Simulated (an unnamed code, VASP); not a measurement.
# SnSe2 in two plane-wave programs

Aim: how closely do two programs agree when they are given the same cell, functional and k mesh? Of the first pair: The structure shown is the start of the unnamed-code relaxation below; VASP solves that cell, so the two are compared at the walk's first step.

Method: plane waves, with VASP 6.6.1 beside it; r2SCAN with D3(BJ), in the unnamed code.

## Step 1: Starting point

The structure is trigonal, space group P-3m1 (No. 164). The conventional cell has a = 3.850 Å, b = 3.850 Å, c = 6.140 Å, α = 90.00°, β = 90.00°, γ = 120.00°. Nearest to Se lie 3 Sn at 2.73 Å. Nearest to Sn lie 6 Se at 2.73 Å. Farther neighbours and most contacts between anions are not listed.

## Step 2: unnamed code: relaxation, r2SCAN with D3(BJ)

The unnamed code runs on its default PAW (the set named soft_2) files.

The two programs are compared at the cell with which this relaxation starts, whose forces are those of its first step.

File input.yaml:

```yaml
crystal:
  lattice:
    - [3.85, 0.0, 0.0]
    - [-1.925, 3.3341978046, 0.0]
    - [0.0, 0.0, 6.14]
  atoms:
    - { symbol: Se, position: [0.3333333333, 0.6666666667, 0.0] }
    - { symbol: Sn, position: [0.0, 0.0, 0.2589576547] }
    - { symbol: Se, position: [0.6666666667, 0.3333333333, 0.5179153094] }
kpoints:
  mp_grid: { grid: [8, 8, 4] }
scf:
  occupations: { method: fixed }
  max_iter: 120
hamiltonian:
  xc: r2scan
  dispersion: d3bj
output: {}
relax:
  f_tol: 0.01
  max_steps: 40
  cell: { fix: [a, b, angles] }
```

Command:

```sh
dft run input.yaml --threads 4 --pin off --max-ram 10240MiB --backend cpu --events-out ev --progress --plain --runs-dir out
```

Numbers of over 12 decimals in the logs are rounded to 6 here.

The program printed:

```text
Warning: the engine holds no damping parameters fitted to this dispersion correction and functional, so the run takes those fitted to r2scan beside the three-body term, which d3bj leaves out (hamiltonian.dispersion, under Limitations)
Engine: dft, aarch64-unknown-linux-gnu
Pseudopotentials: kind: paw
Pseudopotential: Se, paw, valence charge 16, recommended cutoff 500 eV (meta_gga), Se.paw
Pseudopotential: Sn, paw, valence charge 14, recommended cutoff 500 eV (meta_gga), Sn.paw
Functional definition: r2SCAN
  parameter k0 = 0.174
  parameter k1 = 0.065
  parameter a1 = 4.9479
  exchange = r2scan_x(k0 = k0, k1 = k1, a1 = a1)
  correlation = r2scan_c
Crystal: 3 atoms, lattice volume = 78.817 Å³
Basis set: ecut = 500 eV, 1985 PW (Γ), exchange–correlation on 120×120×180 points (64 copies of the dense FFT grid, shifted against one another)
Bands: 28, of which v1, the nominal top of the filled ones, is band 23 counted from 1 (22 counted from 0)
Symmetry: 12 space group operations
Space group: P-3m1 (ITA 164), of the structure as read, at distance tolerance 4.3e-5 Å
k-points: 35 of 256
Non-local potential: Se, projectors of the file, l = 0: 2, l = 1: 2, l = 2: 3, l = 3: 1
Non-local potential: Sn, projectors of the file, l = 0: 2, l = 1: 2, l = 2: 2, l = 3: 2
PAW form: soft (Blöchl's): semilocal exchange-correlation on the pseudo side does not see the compensation charge
PAW frozen core: Se, regenerated for the run's functional (the file was generated under x = pbe(κ = 0.804, μ = 0.219515), c = pbe(β = 0.066725))
PAW frozen core: Sn, regenerated for the run's functional (the file was generated under x = pbe(κ = 0.804, μ = 0.219515), c = pbe(β = 0.066725))
PAW one-centre angular grid: Se, 590 points (default); XC on 160 Gauss nodes
PAW one-centre angular grid: Sn, 590 points (default); XC on 249 of its mesh's 2787 points in the sphere
Initial density: superposition of atomic densities (neutral atoms: chi_scale 0, normalization atom), corrected by the library's trained network
Initial wavefunctions: pseudopotential atomic-orbital guess
Functional: x = r2scan, c = r2scan; τ floored in thin density (d = 2e-4 eV/Å³)
SCF iter   1: F=—  HF=-16996.635223 eV  |F-HF|=—  |Δ(HF+E_count)|=         —  Δρ=6.70e-3  dr2=5.75e-2  dr2_τ=6.33e-3  ethr=1.77e-3  ⟨swp⟩=5.0  Hψ=3573  notcnv=0  defer=104
preconditioner: auto → Resta (q_TF=auto, 2.494 Å⁻¹)  ε∞=2.6  [insulator: Δε(μ)=0.991 eV  Ē_g=16.777 eV  n_scr=22 (ndim 8)  ℏωp=21.3 eV  f_vac=0.062  ε∞_Penn≈2.6]
SCF iter   2: F=—  HF=-16996.645865 eV  |F-HF|=—  |Δ(HF+E_count)|=   1.06e-2  Δρ=3.02e-3  dr2=5.14e-3  dr2_τ=2.44e-4  ethr=1.25e-4  ⟨swp⟩=3.1  Hψ=2124  notcnv=0  defer=104
SCF iter   3: F=—  HF=-16996.646307 eV  |F-HF|=—  |Δ(HF+E_count)|=   4.42e-4  Δρ=1.20e-3  dr2=7.89e-4  dr2_τ=1.45e-5  ethr=1.12e-5  ⟨swp⟩=2.9  Hψ=1744  notcnv=0  defer=70
automatic band count: iteration 3 solves 27 bands in place of 28: the levels show a gap, and the empty bands left out lie too high to hold charge; the band table lists the bands solved (type scf.n_extra_bands for more)
SCF iter   4: F=—  HF=-16996.646402 eV  |F-HF|=—  |Δ(HF+E_count)|=   9.49e-5  Δρ=2.16e-4  dr2=2.21e-5  dr2_τ=9.51e-7  ethr=1.72e-6  ⟨swp⟩=2.0  Hψ=1283  notcnv=0  defer=70
SCF iter   5: F=—  HF=-16996.646408 eV  |F-HF|=—  |Δ(HF+E_count)|=   6.18e-6  Δρ=6.41e-5  dr2=2.17e-6  dr2_τ=5.59e-8  ethr=4.80e-8  ⟨swp⟩=2.0  Hψ=1694  notcnv=0
SCF iter   6: F=-16996.646410 eV  HF=-16996.646410 eV  |F-HF|=1.13e-8  |Δ(HF+E_count)|=   1.52e-6  Δρ=7.77e-6  dr2=5.41e-8  dr2_τ=6.58e-10  ethr=2.17e-10  ⟨swp⟩=3.6  Hψ=3947  notcnv=0
SCF 1 converged in 6 iterations: F = -16996.646410 eV  dr2 = 5.41e-8
  greatest PAW one-centre occupation: 1.000 electrons in one spin orbital (limit 2), on the Se atom at site 2 (counted from 0), in its partial waves of l = 2
relax step   1: F+E_penalty+E_count = -16996.64640962 eV  Δ(F+E_penalty+E_count) = +0.000e0 eV  max|allowed force component| = 2.649e-1 eV/Å  Δτ_max = 0.0000 Å  P = -1.281 GPa  Ω = 78.817 Å³  fix = [a, b, alpha, beta, gamma]  reactions: a -1.288, b -1.288 GPa  (6 SCF iters, dr2 threshold 1.00e-7 eV, accepted)
[...]
relax step   2: F+E_penalty+E_count = -16996.61087084 eV  Δ(F+E_penalty+E_count) = +3.554e-2 eV  max|allowed force component| = 6.811e-1 eV/Å  Δτ_max = 0.1030 Å  P = +1.787 GPa  Ω = 79.612 Å³  energy of the carried Pulay correction = -2.943e-5 eV  fix = [a, b, alpha, beta, gamma]  (6 SCF iters, dr2 threshold 3.00e-7 eV, rejected (line search))
[...]
relax step   3: F+E_penalty+E_count = -16996.65371750 eV  Δ(F+E_penalty+E_count) = -7.308e-3 eV  max|allowed force component| = 1.274e-2 eV/Å  Δτ_max = 0.0319 Å  P = -0.548 GPa  Ω = 79.221 Å³  energy of the carried Pulay correction = -1.501e-5 eV  fix = [a, b, alpha, beta, gamma]  reactions: a -0.828, b -0.828 GPa  (9 SCF iters, accepted)
[...]
relax step   4: F+E_penalty+E_count = -16996.65378473 eV  Δ(F+E_penalty+E_count) = -6.722e-5 eV  max|allowed force component| = 1.936e-3 eV/Å  Δτ_max = 0.0044 Å  P = -0.536 GPa  Ω = 79.392 Å³  energy of the carried Pulay correction = -2.131e-5 eV  fix = [a, b, alpha, beta, gamma]  reactions: a -0.822, b -0.822 GPa  (6 SCF iters, dr2 threshold 1.01e-8 eV, accepted)
[...]
relax step   5: F+E_penalty+E_count = -16996.65380637 eV  Δ(F+E_penalty+E_count) = -2.164e-5 eV  max|allowed force component| = 1.932e-3 eV/Å  Δτ_max = 0.0000 Å  P = -0.536 GPa  Ω = 79.392 Å³  fix = [a, b, alpha, beta, gamma]  reactions: a -0.822, b -0.822 GPa  stress off target by 3.66e-2 GPa on what of the cell is left free  SCF on the basis re-selected at this cell (its energy is not comparable with the rows above)  (4 SCF iters)
basis re-selected at this cell: Δ(F+E_penalty+E_count) = -2.164e-5 eV, ΔP = +0.000 GPa vs the last step (what re-selecting the basis moved, of the pressure what is left beyond the Pulay correction that the steps carried, after the strain that the cell walked since its last selection, with what the two solves' SCF thresholds leave and, on support functions, any second-order correction that the steps lacked; it is no measure of the basis error at this ecutwfc). The dense FFT grid was sized anew with the basis: this SCF ran on 30×30×48 points, the steps before it on 30×30×45, so part of this shift can come from that change (see relax.cell in the input reference). [rest of the remark cut]
SCF converged after 4 iterations
Free energy (F): -16996.653806 eV
Harris-Foulkes:  -16996.653806 eV  (|F-HF|=7.28e-12)
Internal energy: -16996.653806 eV  (E = F + TS)
E sigma→0 (E₀):  -16996.653806 eV
Fermi energy:    7.425552 eV
--- Per-component energies (eV) ---
  E_band       = -911.281163
  E_kinetic    = 424.370774
  E_local      = -6112.069038  (includes V_loc(G=0)·N_el)
  E_nonlocal   = -1221.993839
  E_hartree    = 3127.046252
  E_xc         = -569.518436
  E_vxc        = -313.637194  (∫ρ·V_xc dr)
  E_paw        = -8014.899167  (= ΣΔE_a)
  E_vpaw       = 41.267025  (= ΣTr[D̂ρ^β])
  E_aug_tail   = -0.000420  (compensation charges beyond the density's cutoff)
  E_vtau       = 16.688804  (kinetic-family band-sum trace: ∫τ·v_τ [+ j·A + Jᵃ·Aᵃ] dr)
  E_ewald      = -4626.301347
  E_disp       = -0.494365  (pairwise vdW)
  E_core_change = -2.794221  (= ΣΔE_core)
  E_smearing   = -0.000000  (= −TS)
  E_closure    = 0.000000  (closes the sum)
  Σ components = -16996.653806   (vs F -16996.653806, Δ=0.00e0)
--- Forces (eV/Å), atoms counted from 1 ---
  atom   1  Se     0.00000000    -0.00000000    -0.00193159
  atom   2  Sn     0.00000000     0.00000000     0.00000000
  atom   3  Se     0.00000000     0.00000000     0.00193159
  max |Σ_I F_I| component: 8.74e-24 eV/Å
--- Stress (GPa, compression-positive) ---
       -0.822190       0.000000      -0.000000
        0.000000      -0.822190       0.000000
        0.000000       0.000000       0.036614
  P = ⅓ Tr σ = -0.5359 GPa (-5.359 kbar)
--- Relaxed structure (4 steps of the walk, 3 accepted, 1 SCFs on fresh bases) ---
  F+E_penalty+E_count = -16996.65380637 eV   max|allowed force component| = 1.932e-3 eV/Å   (the final SCF, on the basis selected at the relaxed cell)
  cell:  # Å, volume = 79.3918 Å³
    - [3.850000, 0, 0.0]
    - [-1.925000, 3.334198, 0.0]
    - [0.0, 0.0, 6.184771]
  atoms:
    - { symbol: Se, position: [0.333333, 0.666667, 0.00590433] }
    - { symbol: Sn, position: [0, 0, 0.2589576547] }
    - { symbol: Se, position: [0.666667, 0.333333, 0.512011] }
```

Wall time 13 s (4 threads of Arm Neoverse V2, shared host); peak memory 0.62 GiB.

In the SCF lines HF is the Harris–Foulkes energy and dr2 the Hartree energy of the density residual, in eV; the loop may stop once dr2 is under the threshold and the program's other checks hold. Hψ counts applications of the Hamiltonian.

## Step 3: VASP: single point, r2SCAN with D3(BJ), start cell, pair 1

The same cell, functional and mesh now go to VASP, with its own data sets.

Lines of VASP's logs that name or quote its potential files are left out.

File INCAR:

```
SYSTEM = SnSe2
PREC = Accurate
ENCUT = 440
EDIFF = 1E-06
NELM = 120
ISMEAR = 0
SIGMA = 0.01
LREAL = .FALSE.
ALGO = Normal
METAGGA = R2SCAN
IVDW = 12
VDW_S6 = 1
VDW_S8 = 0.78981345
VDW_A1 = 0.49484001
VDW_A2 = 5.73083694
LASPH = .TRUE.
NBANDS = 19
LORBIT = 11
LWAVE = .FALSE.
LCHARG = .FALSE.
ISIF = 2
GGA_COMPAT = .FALSE.
EFERMI = MIDGAP
LMIXTAU = .TRUE.
KPAR = 2
```

File POSCAR:

```
SnSe2
1.0
    3.8500000000      0.0000000000      0.0000000000
   -1.9250000000      3.3341980000      0.0000000000
    0.0000000000      0.0000000000      6.1400000000
Se Sn
2 1
Direct
    0.3333333833      0.6666667666      0.0000000000
    0.6666666167      0.3333332334      0.5179153094
    0.0000000000      0.0000000000      0.2589576547
```

File KPOINTS:

```
Automatic mesh
0
Gamma
8 8 4
0 0 0
```

The projector-augmented-wave data sets are Se and Sn_d (PBE family, release 64).

Command:

```sh
mpirun -np 2 vasp_std
```

The program printed:

```text
[banner, memory and clock lines left out]
running    2 mpi-ranks, on    1 nodes
 distrk:  each k-point on    1 cores,    2 groups
 distr:  one band on    1 cores,    1 groups

 POSCAR found type information on POSCAR SeSn
 POSCAR found :  2 types and       3 ions
|                                                                             |
|               ----> ADVICE to this user running VASP <----                  |
|                                                                             |
|     You enforced a specific xc type in the INCAR file but a different       |
|     [... a line on the potential file left out ...]
|     I HOPE YOU KNOW WHAT YOU ARE DOING!                                     |
|                                                                             |

 LDA part: xc-table for (None), standard interpolation
 POSCAR, INCAR and KPOINTS ok, starting setup
 FFT: planning ... GRIDC
 FFT: planning ... GRID_SOFT
 FFT: planning ... GRID
 WAVECAR not read
 entering main loop
       N       E                     dE             d eps       ncg     rms          rms(c)
DAV:   1     0.149434439044E+03    0.14943E+03   -0.11729E+04  1338   0.145E+03
DAV:   2    -0.367657714633E+02   -0.18620E+03   -0.17998E+03  1405   0.354E+02
DAV:   3    -0.583706254566E+02   -0.21605E+02   -0.21215E+02  1660   0.116E+02
DAV:   4    -0.590660155948E+02   -0.69539E+00   -0.69416E+00  1598   0.219E+01
DAV:   5    -0.590799773341E+02   -0.13962E-01   -0.13961E-01  1749   0.335E+00    0.565E+00
DAV:   6    -0.564282391765E+02    0.26517E+01   -0.16016E+00  1721   0.185E+01    0.382E+00
DAV:   7    -0.537612629160E+02    0.26670E+01   -0.73501E-01  1411   0.557E+00    0.140E+00
DAV:   8    -0.545384019567E+02   -0.77714E+00   -0.59617E-01  1369   0.559E+00    0.609E-01
DAV:   9    -0.545104627067E+02    0.27939E-01   -0.15351E-01  1387   0.288E+00    0.377E-01
DAV:  10    -0.545767081659E+02   -0.66245E-01   -0.23260E-02  1357   0.118E+00    0.253E-01
DAV:  11    -0.546088297275E+02   -0.32122E-01   -0.54595E-02  1354   0.185E+00    0.164E-01
DAV:  12    -0.546096694875E+02   -0.83976E-03   -0.46129E-03  1495   0.518E-01    0.115E-01
DAV:  13    -0.546106715852E+02   -0.10021E-02   -0.36606E-04  1419   0.181E-01    0.806E-02
DAV:  14    -0.546122699244E+02   -0.15983E-02   -0.15827E-03  1336   0.355E-01    0.247E-02
DAV:  15    -0.546124199048E+02   -0.14998E-03   -0.30036E-04  1399   0.154E-01    0.233E-02
DAV:  16    -0.546123721976E+02    0.47707E-04   -0.14701E-04  1405   0.104E-01    0.230E-02
DAV:  17    -0.546123996050E+02   -0.27407E-04   -0.82573E-06  1514   0.211E-02    0.172E-02
DAV:  18    -0.546124021432E+02   -0.25382E-05   -0.87352E-07   828   0.925E-03    0.147E-02
DAV:  19    -0.546124419423E+02   -0.39799E-04   -0.46437E-05  1330   0.600E-02    0.355E-03
DAV:  20    -0.546124427671E+02   -0.82476E-06   -0.39026E-06  1384   0.135E-02
   1 F= -.55110641E+02 E0= -.55110641E+02  d E =0.000000E+00
```

Hardware: 2 MPI ranks of Intel Xeon Platinum 8488C (Sapphire Rapids), shared host.

[end of part 1 of 2]

[Lines on the potential files, build, host, timing and source positions are cut from VASP's logs without a mark.]

[Logs are printed without paths, hosts, clocks, repeated set-up lines and the standing remarks that a program may print on its own settings, such as how far it seeks lower states.]

[Hosts, paths, dates, database ids (printed as entryN), source tags and the programs' standing remarks are cut or masked in the printed files.]

[VASP runs that did not converge can be left out without a line of their own.]
